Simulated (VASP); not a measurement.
An input for Quantum ESPRESSO's pw.x (written as the equivalent of a VASP run, and not itself run):

```
&CONTROL
  calculation = 'vc-relax'
  pseudo_dir = './pseudo'
  outdir = './out'
  tprnfor = .true.
  tstress = .true.
  nstep = 30
  forc_conv_thr = 0.00039
/
&SYSTEM
  ibrav = 0
  nat = 3
  ntyp = 2
  ecutwfc = 76
  occupations = 'smearing'
  smearing = 'methfessel-paxton'
  degauss = 0.00735
  input_dft = 'pbe'
  vdw_corr = 'grimme-d3'
  dftd3_version = 4
  dftd3_threebody = .false.
/
&ELECTRONS
  conv_thr = 7.3e-09
  electron_maxstep = 100
/
&IONS
/
&CELL
  cell_dofree = 'shape'
/
ATOMIC_SPECIES
  Al 26.982 Al.upf
  B 10.810 B.upf
CELL_PARAMETERS angstrom
     1.4748779   -2.5545631    0.0000000
     1.4748779    2.5545631    0.0000000
     0.0000000    0.0000000    3.2097579
ATOMIC_POSITIONS crystal
  Al   0.0000000  0.0000000  0.0000000
  B    0.3333330  0.6666670  0.5000000
  B    0.6666670  0.3333330  0.5000000
K_POINTS automatic
  12 12 9 0 0 0
```

Q: Translate this input to VASP (INCAR, KPOINTS, POSCAR, choice of POTCAR).

A: This is not unique; one that fits is 
### INCAR
```
SYSTEM=AlB2
PREC=Accurate; ENCUT=520; LREAL=.FALSE.
LASPH=.TRUE.
EDIFF=1E-7; NELM=100; ALGO=Normal
ISMEAR=1; SIGMA=0.1
GGA=PE; IVDW=12
IBRION=2; NSW=30; ISIF=4
EDIFFG=-0.01
LWAVE=.FALSE.; LCHARG=.FALSE.
```

**KPOINTS**
```
Automatic mesh
0
Gamma
12 12 9
0 0 0
```

### POSCAR
```
AlB2
1.0
  1.4748779271  -2.5545630579   0.0000000000
  1.4748779271   2.5545630579   0.0000000000
  0.0000000000   0.0000000000   3.2097579121
Al B
1 2
Cartesian
  0.0000000000   0.0000000000   0.0000000000
  1.4748779271   0.8515227223   1.6048789561
  1.4748779271  -0.8515227223   1.6048789561
```

POTCAR, in this order: Al B (PBE.64 set). Program: vasp_std.

Limits of the translation: the potentials are each code's own (VASP's PAW set, PseudoDojo norm-conserving files in pw.x), so ENCUT and ecutwfc are chosen apart and not converted; conv_thr bounds pw.x's estimated SCF error, while EDIFF bounds the energy change between steps; forc_conv_thr acts on force components and is met together with etot_conv_thr.

The compound is AlB2 in the AlB2 type structure. This cell is one point of a volume scan, at 0.97 of the reference volume. Symmetry was kept, so distortions that lower it aren't found.
